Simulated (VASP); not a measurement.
# BiClO (P4/nmm) in VASP: single point with PBEsol

Aim: the single point of BiClO with PBEsol.

Program: VASP 6.6.1. These are calculated values, not measurements. Logs are shortened: lines on timing, memory, paths and dates and some standing lists are left out, and cuts for length are marked.

## 1. The cell of the first run

The structure is tetragonal, space group P4/nmm (No. 129). Conventional cell: a = 3.801 Å, b = 3.801 Å, c = 7.864 Å, α = 90.00°, β = 90.00°, γ = 90.00°. Bi (site symmetry 4mm) has 4 O at 2.25 Å and 4 Cl at 3.10 Å within 3.2 Å. O (site symmetry -4m2) has 4 Bi at 2.25 Å and 4 O at 2.69 Å within 3.0 Å. Within 4.1 Å of Cl (site symmetry 4mm) lie 6 Bi at 3.10 to 3.96 Å and 4 O at 3.34 Å and 8 Cl at 3.58 to 3.80 Å.

## 2. Single point, PBEsol

File POSCAR:

```
BiClO
1.0
    3.8011130000      0.0000000000      0.0000000000
    0.0000000000      3.8011130000      0.0000000000
    0.0000000000      0.0000000000      7.8640370000
Bi O Cl
2 2 2
Direct
    0.0000000000      0.5000000000      0.1530000000
    0.5000000000      0.0000000000      0.8470000000
    0.0000000000      0.0000000000      0.0000000000
    0.5000000000      0.5000000000      0.0000000000
    0.0000000000      0.5000000000      0.6500000000
    0.5000000000      0.0000000000      0.3500000000
```

File INCAR.step1:

```
SYSTEM = BiClO
PREC     = Accurate       ! precision mode
ENCUT    = 520            ! plane-wave cutoff, eV
EDIFF    = 1E-7           ! SCF threshold, eV
ISMEAR   = 1              ! smearing method
SIGMA    = 0.2413         ! smearing width, eV
LREAL    = .FALSE.        ! projectors in reciprocal space
LASPH    = .TRUE.         ! aspherical terms in the spheres
NELM     = 60             ! most SCF steps
ALGO     = Normal         ! electronic algorithm
ISIF     = 2              ! what is computed and relaxed
LWAVE    = .FALSE.        ! write WAVECAR
LCHARG   = .TRUE.         ! write CHGCAR
GGA      = PS             ! functional
NBANDS   = 37             ! bands
```

File KPOINTS.step1:

```
regular mesh
0
G
  7 7 4
  0 0 0
```

File INCAR.step2:

```
SYSTEM = BiClO
PREC     = Accurate       ! precision mode
ENCUT    = 520            ! plane-wave cutoff, eV
EDIFF    = 1E-7           ! SCF threshold, eV
ISMEAR   = -5             ! smearing method
SIGMA    = 0.2413         ! smearing width, eV
LREAL    = .FALSE.        ! projectors in reciprocal space
LASPH    = .TRUE.         ! aspherical terms in the spheres
NELM     = 60             ! most SCF steps
ALGO     = Normal         ! electronic algorithm
ISIF     = 2              ! what is computed and relaxed
LWAVE    = .FALSE.        ! write WAVECAR
LCHARG   = .FALSE.        ! write CHGCAR
GGA      = PS             ! functional
LORBIT   = 11             ! projections on sites
NEDOS    = 2001           ! points of the DOS
ICHARG   = 11             ! starting density
```

File KPOINTS.step2:

```
regular mesh
0
G
  11 11 6
  0 0 0
```

Potentials or basis: VASP PAW PBE potentials, release 64 (Bi_d, O, Cl).

Started as:

```sh
$ cat potpaw_PBE.64/Bi_d/POTCAR potpaw_PBE.64/O/POTCAR potpaw_PBE.64/Cl/POTCAR > POTCAR
$ cp INCAR.step1 INCAR
$ cp KPOINTS.step1 KPOINTS
$ mpirun -np 1 vasp_std > vasp.out
$ cp INCAR.step2 INCAR
$ cp KPOINTS.step2 KPOINTS
$ mpirun -np 1 vasp_std > vasp.out
```

OUTCAR:

```text
SYSTEM = BiClO
   PREC = Accurate
   ENCUT = 520
   EDIFF = 1E-7
   ISMEAR = -5
   LREAL = .FALSE.
   LASPH = .TRUE.
   NELM = 60
   ISIF = 2
   GGA = PS
   LORBIT = 11
   ICHARG = 11

 ion  position               nearest neighbor table
   1  0.000  0.500  0.153-   3 2.25   4 2.25   3 2.25   4 2.25   6 3.10   6 3.10   6 3.10   6 3.10
                             2 3.61   2 3.61   2 3.61   2 3.61
   2  0.500  0.000  0.847-   3 2.25   4 2.25   4 2.25   3 2.25   5 3.10   5 3.10   5 3.10   5 3.10
                             1 3.61   1 3.61   1 3.61   1 3.61
   3  0.000  0.000  0.000-   1 2.25   2 2.25   1 2.25   2 2.25
   4  0.500  0.500  0.000-   1 2.25   2 2.25   2 2.25   1 2.25
   5  0.000  0.500  0.650-   2 3.10   2 3.10   2 3.10   2 3.10
   6  0.500  0.000  0.350-   1 3.10   1 3.10   1 3.10   1 3.10

  LATTYP: Found a simple tetragonal cell.
 ALAT       =     3.8011130000
 C/A-ratio  =     2.0688774577

  Lattice vectors:

 A1 = (   3.8011130000,   0.0000000000,   0.0000000000)
 A2 = (   0.0000000000,   3.8011130000,   0.0000000000)
 A3 = (   0.0000000000,   0.0000000000,   7.8640370000)

Analysis of symmetry for initial positions (statically):
=====================================================================
 Subroutine PRICEL returns:
 Original cell was already a primitive cell.

 Routine SETGRP: Setting up the symmetry group for a
 simple tetragonal supercell.

 Subroutine GETGRP returns: Found 16 space group operations
 (whereof  8 operations were pure point group operations)
 out of a pool of 16 trial point group operations.

The static configuration has the point symmetry D_2d.
 The point group associated with its full space group is D_4h.

Analysis of symmetry for dynamics (positions and initial velocities):
=====================================================================
 Subroutine PRICEL returns:
 Original cell was already a primitive cell.

 Routine SETGRP: Setting up the symmetry group for a
 simple tetragonal supercell.

 Subroutine GETGRP returns: Found 16 space group operations
 (whereof  8 operations were pure point group operations)
 out of a pool of 16 trial point group operations.

The dynamic configuration has the point symmetry D_2d.
 The point group associated with its full space group is D_4h.

 Subroutine INISYM returns: Found 16 space group operations
 (whereof  8 operations are pure point group operations),
 and found     1 'primitive' translations

----------------------------------------------------------------------------------------

                                     Primitive cell

  volume of cell :     113.6232

  direct lattice vectors                    reciprocal lattice vectors
     3.801113000  0.000000000  0.000000000     0.263080840  0.000000000  0.000000000
     0.000000000  3.801113000  0.000000000     0.000000000  0.263080840  0.000000000
     0.000000000  0.000000000  7.864037000     0.000000000  0.000000000  0.127161151

  length of vectors
     3.801113000  3.801113000  7.864037000     0.263080840  0.263080840  0.127161151

  position of ions in fractional coordinates (direct lattice)
     0.000000000  0.500000000  0.153000000
     0.500000000  0.000000000  0.847000000
     0.000000000  0.000000000  0.000000000
     0.500000000  0.500000000  0.000000000
     0.000000000  0.500000000  0.650000000
     0.500000000  0.000000000  0.350000000

  ion indices of the primitive-cell ions
   primitive index   ion index
                 1           1
                 2           2
                 3           3
                 4           4
                 5           5
                 6           6

----------------------------------------------------------------------------------------

 KPOINTS: regular mesh

Automatic generation of k-mesh.
 Grid dimensions read from file:
 generate k-points for:   11   11    6

 Generating k-lattice:

  Cartesian coordinates                     Fractional coordinates (reciprocal lattice)
     0.023916440  0.000000000  0.000000000     0.090909091  0.000000000  0.000000000
     0.000000000  0.023916440  0.000000000     0.000000000  0.090909091  0.000000000
     0.000000000  0.000000000  0.021193525     0.000000000  0.000000000  0.166666667

  Length of vectors
     0.023916440  0.023916440  0.021193525

  Shift w.r.t. Gamma in fractional coordinates (k-lattice)
     0.000000000  0.000000000  0.000000000

 TETIRR: Found   1083 inequivalent tetrahedra from     4356

 Subroutine IBZKPT returns following result:
 ===========================================

 Found     84 irreducible k-points:

 Following reciprocal coordinates:
            Coordinates               Weight
  0.000000  0.000000  0.000000      1.000000
  0.090909  0.000000  0.000000      4.000000
  0.181818  0.000000  0.000000      4.000000
  0.272727  0.000000  0.000000      4.000000
  0.363636  0.000000  0.000000      4.000000
  0.454545  0.000000  0.000000      4.000000
[... 16 lines left out ...]
  0.090909  0.000000  0.166667      8.000000
  0.181818  0.000000  0.166667      8.000000
 [... further k-points ...]
   k-points           NKPTS =     84   k-points in BZ     NKDIM =     84   number of bands    NBANDS=     33
   number of dos      NEDOS =   2001   number of ions     NIONS =      6
   total plane-waves  NPLWV =  47040
   dimension x,y,z NGX =    28 NGY =   28 NGZ =   60
   dimension x,y,z NGXF=    56 NGYF=   56 NGZF=  120
   ions per type =               2   2   2
   NGX,Y,Z   is equivalent  to a cutoff of  12.25, 12.25, 12.68 a.u.
   NGXF,Y,Z  is equivalent  to a cutoff of  24.49, 24.49, 25.37 a.u.
 SYSTEM =  BiClO
   PREC   = accura    normal or accurate (medium, high low for compatibility)
   ISTART =      0    job   : 0-new  1-cont  2-samecut
   ICHARG =     11    charge: 1-file 2-atom 10-const
   ISPIN  =      1    spin polarized calculation?
   LNONCOLLINEAR =      F non collinear calculations
   LSORBIT =      F    spin-orbit coupling
   LASPH  =      T    aspherical Exc in radial PAW
   ENCUT  =  520.0 eV  38.22 Ry    6.18 a.u.   7.07  7.07 14.62*2*pi/ulx,y,z
   NELM   =     60;   NELMIN=  2; NELMDL=  0     # of ELM steps
   EDIFF  = 0.1E-06   stopping-criterion for ELM
   LREAL  =      F    real-space projection
   EDIFFG = 0.1E-05   stopping-criterion for IOM
   NSW    =      0    number of steps for IOM
   IBRION =     -1    ionic relax: 0-MD 1-quasi-New 2-CG
   NFREE  =      0    steps in history (QN), initial steepest desc. (CG)
   ISIF   =      2    stress and relaxation
   ISYM   =      2    0-nonsym 1-usesym 2-fastsym
   POTIM  = 0.5000    time-step for ionic-motion
   TEBEG  =    0.0;   TEEND  =   0.0 temperature during run
   PSTRESS=    0.0 pullay stress
   NELECT =      56.0000    total number of electrons
   NUPDOWN=      -1.0000    fix difference up-down
   EMIN   =  10.00;   EMAX   =-10.00  energy-range for DOS
   EFERMI =   0.00;   METHOD = LEGACY
   ISMEAR =    -5;   SIGMA  =   0.24  broadening in eV -4-tet -1-fermi 0-gaus
   EFERMI_NEDOS =   21; number of points for ismear=-14 and -15
   IALGO  =     38    algorithm
   IMIX   =      4    mixing-type and parameters
     AMIX     =   0.40;   BMIX     =  1.00
     AMIX_MAG =   1.60;   BMIX_MAG =  1.00
  volume/ion in A,a.u.               =      18.94       127.79
  Fermi-wavevector in a.u.,A,eV,Ry     =   1.293149  2.443697 22.752119  1.672234
  Thomas-Fermi vector in A             =   2.424812
   LORBIT       =     11    0 simple, 1 ext, 2 COOP (PROOUT), +10 PAW based schemes
   GGA     = PS    functional components
   LHFCALC =     F    Hartree Fock is set to
   AEXX    =    0.0000 exact exchange contribution
   IVDW    =     0    specifies the selected vdW correction
   LEPSILON=     F    determine dielectric tensor
   LRPA    =     F    only Hartree local field effects (RPA)
 non-spin polarized calculation
 Fermi weights with tetrahedron method with Bloechl corrections
  energy-cutoff  :      520.00
  volume of cell :      113.62
 maximum number of plane-waves:      3081

 number of electron      55.9999995 magnetization

 Free energy of the ion-electron system (eV)
  ---------------------------------------------------
  ext. energy  EPLUGINS =         0.00000000
  ---------------------------------------------------
  free energy    TOTEN  =       -30.56962007 eV

  energy without entropy =      -30.56962007  energy(sigma->0) =      -30.56962007

 E-fermi :   4.5170     XC(G=0): -10.3495

 val. band max:        4.5135832996   @ k =   0.3636   0.0000   0.5000
 cond. band min:       7.0485828318   @ k =   0.0000   0.0000   0.3333
 fundamental gap:      2.5349995322
 Fermi energy:         4.5169742620

 k-point     1 :       0.0000    0.0000    0.0000
  band No.  band energies     occupation
      1     -17.7515      2.00000
      2     -17.4164      2.00000
      3     -17.4164      2.00000
      4     -17.4058      2.00000
      5     -17.3819      2.00000
      6     -17.3317      2.00000
[... 25 lines left out ...]
     32       9.6366      0.00000
     33      11.7724      0.00000

 k-point     2 :       0.0909    0.0000    0.0000
  band No.  band energies     occupation
      1     -17.7481      2.00000
      2     -17.4153      2.00000
      3     -17.4150      2.00000
      4     -17.4028      2.00000
      5     -17.3777      2.00000
      6     -17.3399      2.00000
[... 25 lines left out ...]
     32       9.6277      0.00000
     33      11.2910      0.00000

 k-point     3 :       0.1818    0.0000    0.0000
  band No.  band energies     occupation
      1     -17.7389      2.00000
      2     -17.4182      2.00000
      3     -17.4121      2.00000
      4     -17.4106      2.00000
      5     -17.3696      2.00000
      6     -17.3651      2.00000
[... 25 lines left out ...]
     32       9.6121      0.00000
     33      10.6578      0.00000

 k-point     4 :       0.2727    0.0000    0.0000
  band No.  band energies     occupation
      1     -17.7252      2.00000
      2     -17.4883      2.00000
      3     -17.4071      2.00000
      4     -17.4034      2.00000
      5     -17.3693      2.00000
      6     -17.3549      2.00000
[... 673 lines left out ...]
     32       9.6143      0.00000
     33      11.7453      0.00000

 k-point    23 :       0.0909    0.0000    0.1667
  band No.  band energies     occupation
      1     -17.7481      2.00000
      2     -17.4152      2.00000
      3     -17.4150      2.00000
      4     -17.4028      2.00000
      5     -17.3777      2.00000
      6     -17.3399      2.00000
[... 25 lines left out ...]
     32       9.6133      0.00000
     33      11.2939      0.00000

 k-point    24 :       0.1818    0.0000    0.1667
  band No.  band energies     occupation
      1     -17.7389      2.00000
      2     -17.4182      2.00000
      3     -17.4120      2.00000
      4     -17.4106      2.00000
      5     -17.3696      2.00000
      6     -17.3651      2.00000
[... 25 lines left out ...]
     32       9.6165      0.00000
     33      10.6114      0.00000

 [... further k-points ...]
[... 5 lines left out ...]
  --------------------------------------------------------------------------------------
  -------------------------------------------------------------------------------------
  Total        3.7594270      3.7594270      2.3161965      0.0000000     -0.0000000      0.0000000
  in kB       53.0108947     53.0108947     32.6602026      0.0000000     -0.0000000      0.0000000
  external PRESSURE =      46.2273306 kB  Pullay stress =       0.0000000 kB

 VOLUME and BASIS-vectors are now :
 -----------------------------------------------------------------------------
  energy-cutoff  :      520.00
  volume of cell :      113.62
      direct lattice vectors                 reciprocal lattice vectors
     3.801113000  0.000000000  0.000000000     0.263080840  0.000000000  0.000000000
     0.000000000  3.801113000  0.000000000     0.000000000  0.263080840  0.000000000
     0.000000000  0.000000000  7.864037000     0.000000000  0.000000000  0.127161151

 POSITION                                       TOTAL-FORCE (eV/Angst)
 -----------------------------------------------------------------------------------
      0.00000      1.90056      1.20320         0.000000      0.000000      2.222102
      1.90056      0.00000      6.66084         0.000000      0.000000     -2.222102
      0.00000      0.00000      0.00000         0.000000      0.000000      0.000000
      1.90056      1.90056      0.00000         0.000000     -0.000000      0.000000
      0.00000      1.90056      5.11162         0.000000      0.000000      0.572403
      1.90056      0.00000      2.75241        -0.000000      0.000000     -0.572403
 -----------------------------------------------------------------------------------
    total drift:                               -0.000000      0.000000      0.000000

  FREE ENERGIE OF THE ION-ELECTRON SYSTEM (eV)
  ---------------------------------------------------
  free  energy   TOTEN  =       -30.5696200721 eV

  energy  without entropy=      -30.5696200721  energy(sigma->0) =      -30.56962007

 total charge

# of ion       s       p       d       tot
------------------------------------------
    1        1.647   0.878  10.039  12.563
    2        1.647   0.878  10.039  12.563
    3        1.574   3.452   0.000   5.026
    4        1.574   3.452   0.000   5.026
    5        1.594   3.471   0.000   5.065
    6        1.594   3.471   0.000   5.065
--------------------------------------------------
tot          9.629  15.601  20.077  45.307
```

Run time: 3.5 min. Hardware: 1 thread of Intel Xeon Platinum 8375C at 2.90GHz (Ice Lake), shared host; peak memory 0.39 GiB.

Results:

| Item | Value |
| --- | --- |
| Valence electrons inside the program's atomic spheres | Bi 12.56; O 5.03; Cl 5.07 |

Levels at points of the mesh, in eV from the valence-band top:
```
           k point  band 26  band 27  band 28  band 29  band 30  band 31
(0.00, 0.00, 0.00)    -0.90    -0.90    -0.80     2.69     3.31     5.12
(0.00, 0.00, 0.50)    -0.64    -0.64    -0.34     2.56     2.60     5.03
```

Caveat: the PAW data sets were made with another functional, which shifts forces and pressure a little; spin-orbit coupling is left out, which moves the levels of the heavy elements.
